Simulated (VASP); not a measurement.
OSZICAR of a VASP run on InN (wurtzite):

### OSZICAR
```
       N       E                     dE             d eps       ncg     rms          rms(c)
DAV:   1     0.357753208639E+03    0.35775E+03   -0.18785E+04   912   0.267E+03
DAV:   2     0.308242262806E+02   -0.32693E+03   -0.32410E+03   933   0.528E+02
DAV:   3    -0.229296140976E+02   -0.53754E+02   -0.53082E+02  1226   0.213E+02
DAV:   4    -0.259026060579E+02   -0.29730E+01   -0.29526E+01  1162   0.469E+01
DAV:   5    -0.259652876997E+02   -0.62682E-01   -0.62630E-01  1212   0.687E+00    0.144E+01
DAV:   6    -0.212798756038E+02    0.46854E+01   -0.31912E+01  1568   0.706E+01    0.890E+00
DAV:   7    -0.214013877438E+02   -0.12151E+00   -0.23938E+00   966   0.153E+01    0.339E+00
DAV:   8    -0.213753788652E+02    0.26009E-01   -0.31870E-01  1401   0.703E+00    0.144E+00
DAV:   9    -0.213673069950E+02    0.80719E-02   -0.10514E-01  1430   0.485E+00    0.423E-01
DAV:  10    -0.213657010565E+02    0.16059E-02   -0.16445E-02  1504   0.182E+00    0.192E-01
DAV:  11    -0.213662744720E+02   -0.57342E-03   -0.32685E-03  1375   0.518E-01    0.125E-01
DAV:  12    -0.213661751809E+02    0.99291E-04   -0.70796E-04  1422   0.331E-01    0.409E-02
DAV:  13    -0.213661790505E+02   -0.38696E-05   -0.42605E-05  1074   0.551E-02    0.821E-03
DAV:  14    -0.213661791555E+02   -0.10498E-06   -0.13406E-06   707   0.122E-02
   1 F= -.21366179E+02 E0= -.21365985E+02  d E =-.388853E-03
```

Task: Which electronic solver shows in the log?

Result: It is blocked Davidson (ALGO = Normal, or the opening steps of other solvers). The INCAR had ALGO = Normal.

Task: Can the final energy be trusted as converged?

Result: Only as self-consistent at these settings: the electronic loop met its threshold, which doesn't show convergence with the number of bands or the k-mesh. It stopped with EDIFF = 1E-6, NELM = 100 (PBE GGA, plane waves, VASP's PBE PAW potentials (set 64)).

The compound is InN in the wurtzite structure. The cell was not relaxed at this level. The run is one of a series of settings (NBANDS = 19 against the base run), some of them coarse on purpose. VASP warned that the highest band is occupied at some k-points, so the energy should be checked with more bands.
